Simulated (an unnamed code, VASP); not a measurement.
# AlN: VASP beside the unnamed code

Wanted: the spread between two codes on one cell, functional and k mesh. The cell is taken from a series of runs on this material, whose earlier steps may have relaxed, scaled, displaced or heated it; both programs get it as it stands.

Main program and level: unnamed code; plane waves, with VASP 6.6.1 beside it; PBEsol.

## Step 1: Set-up

It takes space group P6_3mc (No. 186, hexagonal). Conventional cell: a = 3.112 Å, b = 3.112 Å, c = 4.982 Å, α = 90.00°, β = 90.00°, γ = 120.00°. Nearest to Al lie 4 N at 1.89 Å. Nearest to N lie 4 Al at 1.89 Å. Farther neighbours and most contacts between anions are not listed.

As a file:

```cif
data_structure
_symmetry_space_group_name_H-M 'P 1'
_symmetry_Int_Tables_number 1
_cell_length_a 6.2240
_cell_length_b 6.2240
_cell_length_c 4.9820
_cell_angle_alpha 90.000
_cell_angle_beta 90.000
_cell_angle_gamma 120.000
_cell_volume 167.14
loop_
_atom_site_label
_atom_site_type_symbol
_atom_site_fract_x
_atom_site_fract_y
_atom_site_fract_z
_atom_site_occupancy
Al1 Al 0.16667 0.33333 0.00000 1
Al2 Al 0.33333 0.16667 0.50000 1
Al3 Al 0.16667 0.83333 0.00000 1
Al4 Al 0.33333 0.66667 0.50000 1
Al5 Al 0.66667 0.33333 0.00000 1
Al6 Al 0.83333 0.16667 0.50000 1
Al7 Al 0.66667 0.83333 0.00000 1
Al8 Al 0.83333 0.66667 0.50000 1
N9 N 0.33333 0.16667 0.11994 1
N10 N 0.16667 0.33333 0.61994 1
N11 N 0.33333 0.66667 0.11994 1
N12 N 0.16667 0.83333 0.61994 1
N13 N 0.83333 0.16667 0.11994 1
N14 N 0.66667 0.33333 0.61994 1
N15 N 0.83333 0.66667 0.11994 1
N16 N 0.66667 0.83333 0.61994 1
```

## Step 2: VASP: relaxation of cell and atoms, PBEsol

The relaxed volume is the usual yardstick between codes: in a stiff, nearly cubic crystal its relative difference is about their pressure difference at one cell divided by the bulk modulus.

Lines of VASP's logs that name or quote its potential files are left out.

Contents of INCAR:

```
SYSTEM = AlN
PREC = Accurate
ENCUT = 600
EDIFF = 1E-07
NELM = 120
ISMEAR = -1
SIGMA = 0.02
LREAL = .FALSE.
ALGO = Normal
GGA = PS
NBANDS = 48
LORBIT = 11
LWAVE = .FALSE.
LCHARG = .FALSE.
ISIF = 3
IBRION = 2
NSW = 80
EDIFFG = -0.005
LASPH = .TRUE.
GGA_COMPAT = .FALSE.
NELMIN = 4
EFERMI = MIDGAP
KPAR = 4
```

Contents of POSCAR:

```
AlN
1.0
    6.2240000000      0.0000000000      0.0000000000
   -3.1120000000      5.3901421100      0.0000000000
    0.0000000000      0.0000000000      4.9820000000
Al N
8 8
Direct
    0.1666666767      0.3333333433      0.0000000000
    0.3333333433      0.1666666767      0.5000000000
    0.1666666767      0.8333333433      0.0000000000
    0.3333333433      0.6666666767      0.5000000000
    0.6666666767      0.3333333433      0.0000000000
    0.8333333433      0.1666666767      0.5000000000
    0.6666666767      0.8333333433      0.0000000000
    0.8333333433      0.6666666767      0.5000000000
    0.3333333433      0.1666666767      0.1199379900
    0.1666666767      0.3333333433      0.6199379900
    0.3333333433      0.6666666767      0.1199379900
    0.1666666767      0.8333333433      0.6199379900
    0.8333333433      0.1666666767      0.1199379900
    0.6666666767      0.3333333433      0.6199379900
    0.8333333433      0.6666666767      0.1199379900
    0.6666666767      0.8333333433      0.6199379900
```

Contents of KPOINTS:

```
Automatic mesh
0
Gamma
5 5 5
0 0 0
```

PAW data sets: Al and N (PBE family, release 64).

On the command line:

```bash
$ mpirun -np 4 vasp_std
```

Numbers of over 12 decimals in the logs are rounded to 6 here.

The log of the run:

```text
[banner, memory and clock lines left out]
running    4 mpi-ranks, on    1 nodes
 distrk:  each k-point on    1 cores,    4 groups
 distr:  one band on    1 cores,    1 groups

 POSCAR found type information on POSCAR AlN
 POSCAR found :  2 types and      16 ions
|                                                                             |
|               ----> ADVICE to this user running VASP <----                  |
|                                                                             |
|     You enforced a specific xc type in the INCAR file but a different       |
|     [... a line on the potential file left out ...]
|     I HOPE YOU KNOW WHAT YOU ARE DOING!                                     |
|                                                                             |

 LDA part: xc-table for (Slater+PW92), standard interpolation
 POSCAR, INCAR and KPOINTS ok, starting setup
 FFT: planning ... GRIDC
 FFT: planning ... GRID_SOFT
 FFT: planning ... GRID
 WAVECAR not read
 entering main loop
       N       E                     dE             d eps       ncg     rms          rms(c)
DAV:   1     0.264526302672E+03    0.26453E+03   -0.32311E+04  1440   0.136E+03
DAV:   2    -0.116567821046E+03   -0.38109E+03   -0.36033E+03  1832   0.269E+02
DAV:   3    -0.142758883228E+03   -0.26191E+02   -0.25999E+02  1856   0.764E+01
DAV:   4    -0.143069047809E+03   -0.31016E+00   -0.30953E+00  1744   0.888E+00
DAV:   5    -0.143073600834E+03   -0.45530E-02   -0.45522E-02  1784   0.105E+00    0.234E+01
DAV:   6    -0.125478997659E+03    0.17595E+02   -0.61282E+01  1744   0.312E+01    0.838E+00
DAV:   7    -0.125403253599E+03    0.75744E-01   -0.25903E+00  1656   0.661E+00    0.565E+00
DAV:   8    -0.125274819875E+03    0.12843E+00   -0.30558E-01  1616   0.300E+00    0.871E-01
DAV:   9    -0.125257215205E+03    0.17605E-01   -0.66970E-02  1784   0.985E-01    0.470E-01
DAV:  10    -0.125258503279E+03   -0.12881E-02   -0.62267E-03  1672   0.320E-01    0.308E-01
DAV:  11    -0.125258144627E+03    0.35865E-03   -0.98995E-04  1688   0.130E-01    0.611E-02
DAV:  12    -0.125258145109E+03   -0.48182E-06   -0.19352E-05  1664   0.236E-02    0.174E-02
DAV:  13    -0.125258142069E+03    0.30399E-05   -0.18306E-05  1752   0.179E-02    0.579E-03
DAV:  14    -0.125258142235E+03   -0.16610E-06   -0.47828E-07  1608   0.322E-03    0.438E-03
DAV:  15    -0.125258142346E+03   -0.11080E-06   -0.15367E-08   984   0.611E-04    0.145E-03
DAV:  16    -0.125258142383E+03   -0.37191E-07   -0.22873E-09   936   0.275E-04
   1 F= -.12525814E+03 E0= -.12525814E+03  d E =-.125258E+03
[...]
2 F= -.12525921E+03 E0= -.12525921E+03  d E =-.106843E-02
[...]
3 F= -.12526215E+03 E0= -.12526215E+03  d E =-.401059E-02
[...]
4 F= -.12526260E+03 E0= -.12526260E+03  d E =-.443114E-03
 trial-energy change:   -0.000443  1 .order   -0.000441   -0.000588   -0.000293
 step:   1.7259(harm=  1.8055)  dis= 0.00160  next Energy=  -125.262730 (dE=-0.577E-03)
 bond charge predicted
       N       E                     dE             d eps       ncg     rms          rms(c)
DAV:   1    -0.125262881180E+03   -0.28509E-03   -0.26258E-02  1440   0.775E-01    0.671E-02
DAV:   2    -0.125262791630E+03    0.89549E-04   -0.24366E-04  1744   0.734E-02    0.381E-02
DAV:   3    -0.125262738426E+03    0.53204E-04   -0.70290E-05  1752   0.367E-02    0.244E-03
DAV:   4    -0.125262738811E+03   -0.38461E-06   -0.54485E-06  1712   0.107E-02    0.211E-03
DAV:   5    -0.125262738812E+03   -0.15652E-08   -0.53865E-08  1056   0.116E-03
   5 F= -.12526274E+03 E0= -.12526274E+03  d E =-.585837E-03
 curvature:  -0.93 expect dE=-0.752E-05 dE for cont linesearch -0.940E-06
 trial: gam=-0.02577 g(F)=  0.924E-06 g(S)=  0.712E-05 ort = 0.261E-04 (trialstep = 0.107E+01)
 search vector abs. value=  0.715E-05
 reached required accuracy - stopping structural energy minimisation
```

From OUTCAR (step 2):

```text
ion  position               nearest neighbor table
   1  0.167  0.333  0.000-  10 1.89   9 1.89  11 1.89  13 1.89   2 3.07   2 3.07   4 3.07   4 3.07
                             6 3.07   6 3.07   7 3.11   3 3.11   3 3.11   7 3.11   5 3.11   5 3.11
   2  0.333  0.167  0.500-   9 1.89  10 1.89  12 1.89  14 1.89   1 3.07   1 3.07   3 3.07   3 3.07
                             5 3.07   5 3.07   8 3.11   4 3.11   4 3.11   8 3.11   6 3.11   6 3.11
   3  0.167  0.833  0.000-  12 1.89  11 1.89   9 1.89  15 1.89   4 3.07   4 3.07   2 3.07   2 3.07
                             8 3.07   8 3.07   1 3.11   5 3.11   1 3.11   5 3.11   7 3.11   7 3.11
   4  0.333  0.667  0.500-  11 1.89  12 1.89  10 1.89  16 1.89   3 3.07   3 3.07   1 3.07   1 3.07
                             7 3.07   7 3.07   2 3.11   6 3.11   2 3.11   6 3.11   8 3.11   8 3.11
   5  0.667  0.333  0.000-  14 1.89  13 1.89  15 1.89   9 1.89   6 3.07   6 3.07   8 3.07   8 3.07
                             2 3.07   2 3.07   3 3.11   7 3.11   7 3.11   3 3.11   1 3.11   1 3.11
   6  0.833  0.167  0.500-  13 1.89  14 1.89  16 1.89  10 1.89   5 3.07   5 3.07   7 3.07   7 3.07
                             1 3.07   1 3.07   8 3.11   4 3.11   8 3.11   4 3.11   2 3.11   2 3.11
   7  0.667  0.833  0.000-  16 1.89  15 1.89  13 1.89  11 1.89   8 3.07   8 3.07   6 3.07   6 3.07
                             4 3.07   4 3.07   5 3.11   1 3.11   5 3.11   1 3.11   3 3.11   3 3.11
   8  0.833  0.667  0.500-  15 1.89  16 1.89  14 1.89  12 1.89   7 3.07   7 3.07   5 3.07   5 3.07
                             3 3.07   3 3.07   2 3.11   6 3.11   6 3.11   2 3.11   4 3.11   4 3.11
   9  0.333  0.167  0.120-   2 1.89   1 1.89   3 1.89   5 1.89
  10  0.167  0.333  0.620-   1 1.89   2 1.89   4 1.89   6 1.89
  11  0.333  0.667  0.120-   4 1.89   3 1.89   1 1.89   7 1.89
  12  0.167  0.833  0.620-   3 1.89   4 1.89   2 1.89   8 1.89
  13  0.833  0.167  0.120-   6 1.89   5 1.89   7 1.89   1 1.89
  14  0.667  0.333  0.620-   5 1.89   6 1.89   8 1.89   2 1.89
  15  0.833  0.667  0.120-   8 1.89   7 1.89   5 1.89   3 1.89
  16  0.667  0.833  0.620-   7 1.89   8 1.89   6 1.89   4 1.89

  LATTYP: Found a hexagonal cell.
 ALAT       =     6.2240000000
 C/A-ratio  =     0.8004498715

 Subroutine GETGRP returns: Found 12 space group operations
 (whereof  6 operations were pure point group operations)

The static configuration has the point symmetry C_3v.
 The point group associated with its full space group is C_6v.

 Found     15 irreducible k-points:

   k-points           NKPTS =     15   k-points in BZ     NKDIM =     15   number of bands    NBANDS=     48

   dimension x,y,z NGX =    50 NGY =   50 NGZ =   40
   dimension x,y,z NGXF=   100 NGYF=  100 NGZF=   80

   ENCUT  =  600.0 eV  44.10 Ry    6.64 a.u.  12.43 12.43  9.95*2*pi/ulx,y,z

   NELECT =      64.0000    total number of electrons

 k-points in reciprocal lattice and weights: Automatic mesh
   0.00000000  0.00000000  0.00000000       0.008
   0.20000000  0.00000000  0.00000000       0.048
   0.40000000  0.00000000  0.00000000       0.048
   0.20000000  0.20000000  0.00000000       0.048
   0.40000000  0.20000000  0.00000000       0.048
   0.00000000  0.00000000  0.20000000       0.016
   0.20000000  0.00000000  0.20000000       0.096
   0.40000000  0.00000000  0.20000000       0.096
   0.20000000  0.20000000  0.20000000       0.096
[...]
0.20000000  0.20000000  0.40000000       0.096
   0.40000000  0.20000000  0.40000000       0.096

 average (electrostatic) potential at core
       1 -71.3829       2 -71.3829       3 -71.3829       4 -71.3829       5 -71.3829
       6 -71.3829       7 -71.3829       8 -71.3829       9 -60.0110      10 -60.0110
      11 -60.0110      12 -60.0110      13 -60.0110      14 -60.0110      15 -60.0110
      16 -60.0110

 E-fermi :   8.1147

 k-point     1 :       0.0000    0.0000    0.0000
  band No.  band energies     occupation
    ...
     28       5.3537      2.00000
     29       5.3537      2.00000
     30       5.8325      2.00000
     31       5.8325      2.00000
     32       6.0561      2.00000
     33      10.1734      0.00000
     34      11.7242      0.00000
     35      11.7242      0.00000
     36      11.7242      0.00000
     37      11.7302      0.00000
    ...

 k-point     2 :       0.2000    0.0000    0.0000
  band No.  band energies     occupation
    ...
     28       5.0195      2.00000
     29       5.2595      2.00000
     30       5.4075      2.00000
     31       5.8122      2.00000
     32       5.9991      2.00000
     33      10.7519      0.00000
     34      11.7265      0.00000
     35      11.7265      0.00000
     36      11.9110      0.00000
     37      12.0571      0.00000
    ...

 k-point     3 :       0.4000    0.0000    0.0000
  band No.  band energies     occupation
    ...
     28       4.6544      2.00000
     29       5.3693      2.00000
     30       5.5471      2.00000
     31       5.7093      2.00000
     32       5.7924      2.00000
     33      11.6518      0.00000
     34      11.6518      0.00000
     35      11.7793      0.00000
     36      12.2360      0.00000
     37      12.9874      0.00000
    ...

  Total       -0.0245600     -0.0245600     -0.0339746      0.0000000     -0.0000000      0.0000000
  in kB       -0.2352369     -0.2352369     -0.3254106      0.0000000     -0.0000000      0.0000000
  external PRESSURE =      -0.2652948 kB  Pullay stress =       0.0000000 kB

  energy-cutoff  :      600.00
  volume of cell :      167.28
      direct lattice vectors                 reciprocal lattice vectors
     6.226175194  0.000000000  0.000000000     0.160612249  0.092729525 -0.000000000
    -3.113087597  5.392025883 -0.000000000     0.000000000  0.185459050 -0.000000000
     0.000000000  0.000000000  4.982650863     0.000000000  0.000000000  0.200696382

 POSITION                                       TOTAL-FORCE (eV/Angst)
 -----------------------------------------------------------------------------------
      0.00000      1.79734      0.00475         0.000000     -0.000000      0.001094
      1.55654      0.89867      2.49607         0.000000     -0.000000      0.001094
     -1.55654      4.49335      0.00475         0.000000     -0.000000      0.001094
      0.00000      3.59468      2.49607        -0.000000     -0.000000      0.001094
      3.11309      1.79734      0.00475         0.000000     -0.000000      0.001094
      4.66963      0.89867      2.49607        -0.000000     -0.000000      0.001094
      1.55654      4.49335      0.00475         0.000000     -0.000000      0.001094
      3.11309      3.59468      2.49607        -0.000000     -0.000000      0.001094
      1.55654      0.89867      0.59286         0.000000      0.000000     -0.001094
      0.00000      1.79734      3.08419        -0.000000      0.000000     -0.001094
      0.00000      3.59468      0.59286         0.000000      0.000000     -0.001094
     -1.55654      4.49335      3.08419        -0.000000     -0.000000     -0.001094
      4.66963      0.89867      0.59286         0.000000      0.000000     -0.001094
      3.11309      1.79734      3.08419        -0.000000      0.000000     -0.001094
      3.11309      3.59468      0.59286         0.000000     -0.000000     -0.001094
      1.55654      4.49335      3.08419        -0.000000      0.000000     -0.001094
 -----------------------------------------------------------------------------------
    total drift:                               -0.000081     -0.000142     -0.001949

  FREE ENERGIE OF THE ION-ELECTRON SYSTEM (eV)
  ---------------------------------------------------
  free  energy   TOTEN  =      -125.2627388122 eV

  energy  without entropy=     -125.2627388122  energy(sigma->0) =     -125.26273881

 reached required accuracy - stopping structural energy minimisation

 total charge
# of ion       s       p       d       tot
------------------------------------------
    1        0.369   0.442   0.000   0.811
    2        0.369   0.442   0.000   0.811
    3        0.369   0.442   0.000   0.811
    4        0.369   0.442   0.000   0.811
    5        0.369   0.442   0.000   0.811
    6        0.369   0.442   0.000   0.811
    7        0.369   0.442   0.000   0.811
    8        0.369   0.442   0.000   0.811
    9        1.214   2.618   0.000   3.833
   10        1.214   2.618   0.000   3.833
   11        1.214   2.618   0.000   3.833
   12        1.214   2.618   0.000   3.833
   13        1.214   2.618   0.000   3.833
   14        1.214   2.618   0.000   3.833
   15        1.214   2.618   0.000   3.833
   16        1.214   2.618   0.000   3.833
--------------------------------------------------
tot         12.665  24.479   0.000  37.145

[... 3 further parts left out ...]
```

(Part 1 of 2 ends here.)

[Lines on the potential files, build, host, timing and source positions are cut from VASP's logs without a mark.]

[Logs are printed without paths, hosts, clocks, repeated set-up lines and the standing remarks that a program may print on its own settings, such as how far it seeks lower states.]

[Hosts, paths, dates, database ids (printed as entryN), source tags and the programs' standing remarks are cut or masked in the printed files.]

[VASP runs that did not converge can be left out without a line of their own.]
